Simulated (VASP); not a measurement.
# Cs: Cs into a neighbouring Cs vacancy

How hard is this move in Cs: Cs into a neighbouring Cs vacancy? Both ends are relaxed first, then a band of images between them.

Calculated with VASP 6.6.1; PBEsol; plane waves and PAW (Cs_sv).

Most raw output is cut from this account.

## 1. The host crystal

It takes space group Im-3m (No. 229, cubic). Conventional cell: a = 6.050 Å, b = 6.050 Å, c = 6.050 Å, α = 90.00°, β = 90.00°, γ = 90.00°.

Structure file:

```xyz
1
Lattice="-3.0250 3.0250 3.0250 3.0250 -3.0250 3.0250 3.0250 3.0250 -3.0250" Properties=species:S:1:pos:R:3 pbc="T T T"
Cs    0.0000    0.0000    0.0000
```

## 2. Relax the host

The later steps need the crystal at this functional's own lattice; a raised cutoff keeps the stress reliable while the cell changes.

File INCAR:

```
SYSTEM = Cs
PREC = Accurate
ENCUT = 350
EDIFF = 1E-06
NELM = 120
ISMEAR = 1
SIGMA = 0.15
LREAL = .FALSE.
ALGO = Normal
GGA = PS
NBANDS = 10
LORBIT = 11
LWAVE = .FALSE.
LCHARG = .FALSE.
KPAR = 6
LASPH = .TRUE.
IBRION = 2
NSW = 40
ISIF = 3
EDIFFG = -0.02
POTIM = 0.4
```

File POSCAR:

```
Cs
1.0
   -3.0250000000      3.0250000000      3.0250000000
    3.0250000000     -3.0250000000      3.0250000000
    3.0250000000      3.0250000000     -3.0250000000
Cs
1
Direct
    0.0000000000      0.0000000000      0.0000000000
```

File KPOINTS:

```
Automatic mesh
0
Gamma
8 8 8
0 0 0
```

The projector-augmented-wave data sets are Cs_sv (PBE family, release 64).

Started as:

```bash
mpirun -np 6 vasp_std
```

Elapsed: 6.4 s, on 6 MPI ranks of Intel Xeon 6975P-C (Granite Rapids), shared host; peak memory 1 GiB; 31 s of CPU time.

This run has no spin polarisation. Its electron count is odd, so without a moment it is a metal by construction. The k-mesh is coarse for a metal. The PAW data sets were made with PBE, which is usual practice but a small mismatch for other functionals. The run keeps the 48 symmetry operations of its start, so it cannot find a distortion of lower symmetry.

The steps of the relaxation:

```
step  energy less that of the first step (eV)  largest force (eV/Å)  pressure (GPa)  volume (Å³)
   1                                   0.0000                0.0000           -0.06       110.72
   2                                  -0.0002                0.0000           -0.05       110.22
   3                                  -0.0005                0.0000           -0.02       108.71
```

```
conventional cell, symmetrised  before   after  change
                         a (Å)   6.050   6.013  -0.6 %
                         b (Å)   6.050   6.013  -0.6 %
                         c (Å)   6.050   6.013  -0.6 %
              volume (Å³/atom)  110.72  108.71  -1.8 %
```

The relaxed structure:

```cif
data_structure
_symmetry_space_group_name_H-M 'P 1'
_symmetry_Int_Tables_number 1
_cell_length_a 5.2076
_cell_length_b 5.2076
_cell_length_c 5.2076
_cell_angle_alpha 109.471
_cell_angle_beta 109.471
_cell_angle_gamma 109.471
_cell_volume 108.71
loop_
_atom_site_label
_atom_site_type_symbol
_atom_site_fract_x
_atom_site_fract_y
_atom_site_fract_z
_atom_site_occupancy
Cs1 Cs 0.00000 0.00000 0.00000 1
```

Numbers from this step:

| Item | Value |
| --- | --- |
| electronic cycles | 22 |
| electrons | 9 |
| free energy (TOTEN) | -0.9382 eV |
| energy at zero smearing | -0.9367 eV |
| Fermi energy | 0.5214 eV |
| labelled metallic, from the levels on this mesh | yes |

The run ended after 3 ionic steps, 0.000 eV below its first step, once forces and stress met EDIFFG = -0.02.

## 3. Relax the start

System of this step: Cs. The cell holds 53 atoms: 53 Cs. Cell: a = 18.040 Å, b = 18.040 Å, c = 18.040 Å, α = 90.0°, β = 90.0°, γ = 90.0°. It derives from Cs. Nearest the centre at fractional (0.083, 0.083, 0.083): Cs5 at 2.59 Å, Cs11 at 4.94 Å, Cs1 at 4.99 Å, Cs4 at 4.99 Å, Cs3 at 5.00 Å, Cs28 at 5.01 Å, Cs33 at 5.01 Å, Cs37 at 6.53 Å.

A path needs two true minima; the start is relaxed with symmetry off.

File INCAR:

```
SYSTEM = Cs
PREC = Normal
ENCUT = 280
EDIFF = 1E-05
NELM = 120
ISMEAR = 1
SIGMA = 0.15
LREAL = Auto
ALGO = Fast
GGA = PS
NBANDS = 276
LORBIT = 11
LWAVE = .FALSE.
LCHARG = .FALSE.
NCORE = 6
LASPH = .TRUE.
IBRION = 2
NSW = 60
ISIF = 2
EDIFFG = -0.05
POTIM = 0.4
MAXMIX = 40
ISYM = 0
```

File POSCAR:

```
Cs
1.0
   18.0395218248      0.0000000000      0.0000000000
    0.0000000000     18.0395218248      0.0000000000
    0.0000000000      0.0000000000     18.0395218248
Cs
53
Direct
    0.3337164745      0.0009109090      0.0003663479
    0.6652218865      0.0010037471      0.0004948851
   -0.0005953076      0.3339776055      0.0004041930
    0.0003260979      0.0000315111      0.3339394613
    0.1658501771      0.1664860522      0.1661321522
    0.3339972602      0.3333773723     -0.0003242400
    0.3324664495     -0.0002851431      0.3333423603
    0.4996944454      0.1681013653      0.1677827986
    0.6636608637      0.3312390281     -0.0001937658
    0.6661985940      0.0002368610      0.3335742731
    0.8356813321      0.1654337950      0.1662480248
    0.0022647736      0.6673836513      0.0007351230
   -0.0005698670      0.3315061505      0.3335189976
    0.1667875281      0.4986392632      0.1659091891
    0.3332534601      0.6656192425     -0.0001089496
    0.0001058598      0.0000394536      0.6661053529
    0.1673249414      0.1676546829      0.5003557171
    0.3324261804      0.3341444992      0.3327773984
    0.5009747050      0.4988117341      0.1676805153
    0.6666444228      0.6652822077     -0.0003480131
    0.3333933152      0.0003024374      0.6655777375
    0.4987722812      0.1668879414      0.4994825255
    0.6669277663      0.3341753950      0.3315053609
    0.8336153675      0.5013577377      0.1663368056
    0.6657677354      0.0008339953      0.6669476570
    0.8343265781      0.1662839340      0.4983571424
   -0.0001219664      0.6661723874      0.3341929169
    0.1668813430      0.8315252485      0.1653416171
    0.0009798364      0.3340869730      0.6659568437
    0.1666655039      0.5004939971      0.5005193090
    0.3343048027      0.6669510264      0.3332281993
    0.4997130211      0.8345038109      0.1641711967
    0.1665129428      0.1667032532      0.8317530819
    0.3337023160      0.3326112731      0.6676228393
    0.4998607590      0.5007418747      0.5013513037
    0.6670912119      0.6656957750      0.3316544433
    0.8352772697      0.8332099462      0.1659032707
    0.5001599345      0.1664544534      0.8342780837
    0.6667042821      0.3333485771      0.6658744287
    0.8338539326      0.4988537759      0.5007382562
    0.8350228875      0.1649762826      0.8305990821
    0.0006839192      0.6694914620      0.6655569645
    0.1652800493      0.8339863095      0.4990679114
    0.1661056480      0.4996140502      0.8339231517
    0.3328839840      0.6669747490      0.6664709484
    0.4990635327      0.8329787493      0.4989463139
    0.5000072230      0.4987539955      0.8321216666
    0.6682819665      0.6666077026      0.6666069068
    0.8339004619      0.8328667389      0.4997466281
    0.8338046859      0.5003131079      0.8320480479
    0.1675905743      0.8326787318      0.8321624830
    0.4990016641      0.8329003447      0.8351374834
    0.8320300439      0.8335108057      0.8309631770
```

File KPOINTS:

```
Automatic mesh
0
Gamma
1 1 1
0 0 0
```

Started as:

```bash
mpirun -np 6 vasp_gam
```

Run time: 6.6 min. Hardware: 6 MPI ranks; peak memory 2 GiB.

Relaxation path:

```
step  energy less that of the first step (eV)  largest force (eV/Å)
   1                                   0.0000                0.0689
   2                                  -0.3305                0.0594
   3                                  -0.3305                0.0606
   4                                  -0.3317                0.0537
   5                                  -0.3353                0.0546
   6                                  -0.3420                0.0538
   7                                  -0.3537                0.0466
```

The atoms that moved most (Å):

```
atom      dx      dy      dz  length
Cs53   0.031   0.027   0.043   0.060
Cs33  -0.028  -0.028   0.040   0.056
Cs51  -0.029   0.036   0.031   0.056
Cs41   0.022  -0.017   0.044   0.052
Cs28  -0.025   0.036  -0.015   0.047
 Cs5  -0.022  -0.027  -0.027   0.044
Cs37   0.016   0.031  -0.026   0.044
Cs11   0.014  -0.023  -0.033   0.042
```

Numbers from this step:

| Property | Result |
| --- | --- |
| electronic cycles | 163 |
| electrons | 477 |
| free energy (TOTEN) | -50.6798 eV |
| energy at zero smearing | -50.7457 eV |
| Fermi energy | 0.4974 eV |

The run ended after 7 ionic steps, 0.354 eV below its first step, once the forces on the free atoms met EDIFFG = -0.05.

## 4. Relax the end

The end state is relaxed in the same way, so that both ends share their errors.

INCAR is that of step 3.

File POSCAR:

```
Cs
1.0
   18.0395218248      0.0000000000      0.0000000000
    0.0000000000     18.0395218248      0.0000000000
    0.0000000000      0.0000000000     18.0395218248
Cs
53
Direct
    0.3333315961      0.0009973285     -0.0002623831
    0.6659689155      0.0002566710      0.0007762420
    0.0007357818      0.3355201694      0.0002318991
   -0.0006567914     -0.0001396702      0.3332529558
    0.0001205546     -0.0000332911      0.0001928720
    0.3314809005      0.3342531237     -0.0006372001
    0.3320326794      0.0007070599      0.3347938221
    0.5005466089      0.1668453403      0.1656331356
    0.6698503069      0.3343092556     -0.0012631096
    0.6658023002      0.0000964319      0.3316096389
    0.8335202899      0.1661577047      0.1680262045
    0.0010667186      0.6636607273      0.0000462347
   -0.0017932488      0.3345635632      0.3335197084
    0.1672746711      0.4988191209      0.1686938050
    0.3355729419      0.6654861797      0.0004133315
   -0.0007464748     -0.0000261314      0.6652634843
    0.1687367277      0.1655921598      0.4996717387
    0.3338893158      0.3326153978      0.3330680132
    0.4993751056      0.4998520352      0.1653689132
    0.6661810795      0.6664372893     -0.0003699943
    0.3333961841     -0.0003249556      0.6675017347
    0.4996416802      0.1665151665      0.4992629723
    0.6660829319      0.3319314194      0.3339084981
    0.8320666500      0.4991730863      0.1670649529
    0.6671129905     -0.0004435980      0.6644279535
    0.8337995466      0.1669544387      0.4984341257
    0.0008540383      0.6658893736      0.3320847546
    0.1667728011      0.8331354673      0.1668913112
   -0.0017802557      0.3353425109      0.6659985131
    0.1649596821      0.5006860960      0.4996066369
    0.3336934964      0.6662901507      0.3332671005
    0.5002724827      0.8325055365      0.1674191696
    0.1661456993      0.1657024647      0.8334187374
    0.3338267403      0.3330793583      0.6657104110
    0.5006871419      0.4980483642      0.4988571048
    0.6667104848      0.6651576917      0.3333643699
    0.8332725078      0.8343297453      0.1656524598
    0.4993060719      0.1670360575      0.8306086895
    0.6701036118      0.3325587554      0.6658575155
    0.8342880454      0.4999558394      0.4980271887
    0.8340283932      0.1676150043      0.8328344883
   -0.0003122038      0.6672054666      0.6656591231
    0.1671526979      0.8335542909      0.4992517178
    0.1651232756      0.4997498760      0.8323627729
    0.3344435736      0.6668264108      0.6675337457
    0.5001492522      0.8336248057      0.4991319072
    0.5007406487      0.5019786536      0.8329899899
    0.6660094713      0.6664916768      0.6661330824
    0.8325556194      0.8334865454      0.4996774665
    0.8349285791      0.5000002236      0.8336924470
    0.1677221513      0.8329998923      0.8349262098
    0.4992985466      0.8324371591      0.8329272615
    0.8332061488      0.8317797243      0.8332944245
```

KPOINTS is that of step 3.

Started as:

```bash
mpirun -np 6 vasp_gam
```

Wall time 4.1 min (6 MPI ranks); peak memory 2 GiB.

Relaxation path:

```
step  energy less that of the first step (eV)  largest force (eV/Å)
   1                                   0.0000                0.0627
   2                                  -0.0027                0.0613
   3                                  -0.0062                0.0601
   4                                  -0.0129                0.0557
   5                                  -0.0247                0.0446
```

The atoms that moved most (Å):

```
atom      dx      dy      dz  length
 Cs3   0.022  -0.040   0.027   0.053
Cs13   0.032  -0.035  -0.024   0.053
 Cs7  -0.016   0.021  -0.035   0.044
 Cs4   0.030   0.022  -0.023   0.044
Cs18  -0.028  -0.023  -0.023   0.043
 Cs1  -0.021   0.019   0.029   0.040
 Cs5   0.021   0.025   0.020   0.038
 Cs6  -0.014  -0.026   0.018   0.035
```

This step gave:

| Item | Value |
| --- | --- |
| electronic cycles | 75 |
| free energy (TOTEN) | -50.6753 eV |
| energy at zero smearing | -50.7429 eV |
| Fermi energy | 0.4986 eV |

The run ended after 5 ionic steps, 0.025 eV below its first step, once the forces on the free atoms met EDIFFG = -0.05.

[end of part 1 of 2]

[Lines on the potential files, build, host, timing and source positions are cut from VASP's logs without a mark.]

[Logs are printed without paths, hosts, clocks, repeated set-up lines and the standing remarks that a program may print on its own settings, such as how far it seeks lower states.]

[Hosts, paths, dates, database ids (printed as entryN), source tags and the programs' standing remarks are cut or masked in the printed files.]

[Runs that stopped without an error message from VASP are left out.]
